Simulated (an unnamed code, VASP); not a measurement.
# H13C10 (amorphous poly(phenylene vinylene) with methane at 250 K): VASP beside the unnamed code, part 2 of 2

Aim: how closely do two programs agree when they are given the same cell, functional and k mesh? Of the first pair: The structure shown is the start of the unnamed-code relaxation below; VASP solves that cell, so the two are compared at the walk's first step.

VASP 6.6.1 and the unnamed code.

So far. Step 3 (VASP: single point, LDA, start cell, pair 1): The run ends at a pressure of -6.69 GPa, with forces up to 0.65 eV/Å.

### 4. Differences

Known differences besides the potentials themselves: the two LDA forms differ slightly; the cutoff is 420 eV in the unnamed code and 520 eV in VASP (PREC = Accurate, projectors in real space); VASP's log shows a relativistic correction to its local exchange, the unnamed code's none. Total energies have different zeros and are not compared.

Forces on 10 of the 138 atoms, those with the largest forces and the largest differences (eV/Å; atoms numbered as in POSCAR):

```csv
atom,"unnamed code x, y, z","VASP x, y, z"
H65,"-0.158, -0.447, -0.479","-0.153, -0.430, -0.463"
H67,"0.164, 0.436, 0.488","0.158, 0.419, 0.469"
H71,"-0.472, -0.282, -0.389","-0.454, -0.272, -0.374"
H73,"0.499, 0.264, 0.373","0.482, 0.254, 0.359"
H80,"-0.531, -0.081, 0.329","-0.504, -0.077, 0.313"
H92,"-0.150, -0.370, -0.541","-0.144, -0.355, -0.521"
H93,"0.146, 0.414, 0.515","0.139, 0.396, 0.492"
H101,"0.556, -0.380, 0.010","0.535, -0.366, 0.010"
H113,"0.637, 0.080, -0.085","0.606, 0.075, -0.080"
H130,"0.602, -0.166, 0.081","0.571, -0.158, 0.077"
```

The forces differ by 13 meV/Å r.m.s., which is 4.2 % of the r.m.s. force of 0.315 eV/Å (both taken over all components).

### 5. The unnamed code: relaxation, LDA

This run makes the geometry at which the two programs are then compared.

The structure compared here is the end of the unnamed-code relaxation.

This is the run of step 2 again, met here at its other cell.

### 6. VASP: single point, LDA, relaxed atoms in a fixed cell, pair 2

The same cell, functional (in two slightly different forms), mesh and smearing now go to VASP, with its own data sets.

The input, INCAR:

```
SYSTEM = H13C10
PREC = Accurate
ENCUT = 600
EDIFF = 1E-06
NELM = 120
ISMEAR = 0
SIGMA = 0.05
LREAL = Auto
ALGO = Normal
GGA = PW92
NBANDS = 255
LORBIT = 11
LWAVE = .FALSE.
LCHARG = .FALSE.
ISIF = 2
LASPH = .TRUE.
GGA_COMPAT = .FALSE.
EFERMI = MIDGAP
```

The input, POSCAR:

```
H13C10
1.0
   10.3123100000      0.2395500000     -0.2843900000
    0.2395500000     10.6916500000     -0.1193500000
   -0.2843900000     -0.1193500000     11.6562100000
C H
60 78
Direct
    0.9552000000      0.4599800000      0.9280600000
    0.9727600000      0.4195600000      0.0488800000
    0.0074500000      0.5022500000      0.1379800000
    0.0301000000      0.4624500000      0.2495100000
    0.0183200000      0.3369900000      0.2767000000
    0.9784100000      0.2552700000      0.1877400000
    0.9570200000      0.2954000000      0.0766800000
    0.0456700000      0.2880200000      0.3897800000
    0.1159700000      0.3416200000      0.4761500000
    0.1400100000      0.2917000000      0.5893900000
    0.2357500000      0.3413200000      0.6644800000
    0.2583600000      0.2982700000      0.7745300000
    0.1853600000      0.2033700000      0.8154900000
    0.0908300000      0.1528000000      0.7399700000
    0.0683300000      0.1957500000      0.6300900000
    0.2000100000      0.1568800000      0.9311100000
    0.2757300000      0.2000300000      0.0184000000
    0.2751700000      0.1535200000      0.1363000000
    0.5618300000      0.8822000000      0.0140500000
    0.5789400000      0.8236000000      0.1283100000
    0.6776700000      0.7333400000      0.1526100000
    0.6872800000      0.6726200000      0.2562800000
    0.6006200000      0.7026900000      0.3419900000
    0.5031500000      0.7947200000      0.3181900000
    0.4923300000      0.8530800000      0.2135600000
    0.6105400000      0.6376200000      0.4495600000
    0.5674200000      0.6815100000      0.5503400000
    0.5732300000      0.6097300000      0.6540300000
    0.5899100000      0.6681700000      0.7618200000
    0.6030400000      0.5986400000      0.8603400000
[... 102 atom lines left out ...]
    0.1627700000      0.6308300000      0.7081500000
    0.1839700000      0.5824800000      0.8543700000
    0.4395100000      0.3884400000      0.2472700000
    0.3655300000      0.3612200000      0.3806600000
    0.2813000000      0.4558800000      0.2733800000
    0.4227500000      0.5133700000      0.3514300000
```

The input, KPOINTS:

```
Automatic mesh
0
Gamma
1 1 1
0 0 0
```

PAW data sets: C and H (LDA family, release 64).

The run is started by

```bash
$ export OMP_NUM_THREADS=3
$ mpirun -np 1 vasp_gam
```

Numbers of over 12 decimals in the logs are rounded to 6 here.

The program printed:

```text
[banner, memory and clock lines left out]
running    1 mpi-ranks, on    1 nodes
[...]
Offloading initialized ...    1 GPUs detected
[...]
[... a notice as in an earlier step ...]

 LDA part: xc-table for (Slater(with rela. corr.)+PW92), standard interpolation
 POSCAR, INCAR and KPOINTS ok, starting setup
[...]
entering main loop
       N       E                     dE             d eps       ncg     rms          rms(c)
DAV:   1     0.200857828651E+04    0.20086E+04   -0.17365E+05   510   0.128E+03
DAV:   2    -0.716109948196E+03   -0.27247E+04   -0.25496E+04   637   0.276E+02
DAV:   3    -0.971231377619E+03   -0.25512E+03   -0.25252E+03   636   0.834E+01
DAV:   4    -0.977926931676E+03   -0.66956E+01   -0.66779E+01   652   0.156E+01
[...]
DAV:  16    -0.882226229912E+03    0.33223E-05   -0.67944E-06   644   0.966E-03    0.479E-03
DAV:  17    -0.882226228812E+03    0.10997E-05   -0.39102E-06   612   0.718E-03    0.246E-03
DAV:  18    -0.882226228873E+03   -0.61002E-07   -0.28310E-06   548   0.372E-03
   1 F= -.88222623E+03 E0= -.88222623E+03  d E =0.000000E+00
```

Hardware: 1 × NVIDIA H100 80GB HBM3 (shared with other runs) with 1 MPI rank × 3 threads of AMD EPYC 7R13 (Zen 3), shared host.

Parts of OUTCAR (step 6):

```text
  FREE ENERGIE OF THE ION-ELECTRON SYSTEM (eV)
  ---------------------------------------------------
  free  energy   TOTEN  =      -882.2262288732 eV

  energy  without entropy=     -882.2262288732  energy(sigma->0) =     -882.22622887
```

The run ends at a pressure of -0.39 GPa, with forces up to 0.060 eV/Å.

### 7. Comparison

What differs besides the data sets and the points named for the pairs above, as far as they apply: the cutoff is 420 eV in the unnamed code and 600 eV in VASP (PREC = Accurate, projectors in real space). Total energies have different zeros and are not compared.

The two programs side by side:

```csv
quantity,unnamed code,VASP,difference
pressure (GPa),-0.32,-0.39,+0.07
gap on the k mesh (eV),2.155,2.156,-0.001
```

The largest component of a force difference here is 26 meV/Å. A gap on the mesh is an upper bound, since the band edges may lie between its points.

### 8. What came out

```yaml
r_m_s_force_difference_single_point_lda_start_cell_pair_1: 4.2 % of the r.m.s. force
difference_in_gap_on_the_k_mesh_single_point_lda_relaxed_atoms_in_a_fixed_cell_pair_2: -6.7e-4 eV
r_m_s_force_difference_single_point_lda_relaxed_atoms_in_a_fixed_cell_pair_2: 11 meV/Å
```

**Reading.** The r.m.s. force difference is 4.2 % of the r.m.s. force (single point, LDA, start cell, pair 1), beyond the 3 % picked in this series as the mark of a large difference. What causes the difference of the single point, LDA, start cell, pair 1 pair stays open here. Such differences can come from data sets, numerical settings and the points named under the comparisons, not from the functional's error against experiment.

[Lines on the potential files, build, host, timing and source positions are cut from VASP's logs without a mark.]

[Logs are printed without paths, hosts, clocks, repeated set-up lines and the standing remarks that a program may print on its own settings, such as how far it seeks lower states.]

[Hosts, paths, dates, database ids (printed as entryN), source tags and the programs' standing remarks are cut or masked in the printed files.]

[VASP runs that did not converge can be left out without a line of their own.]
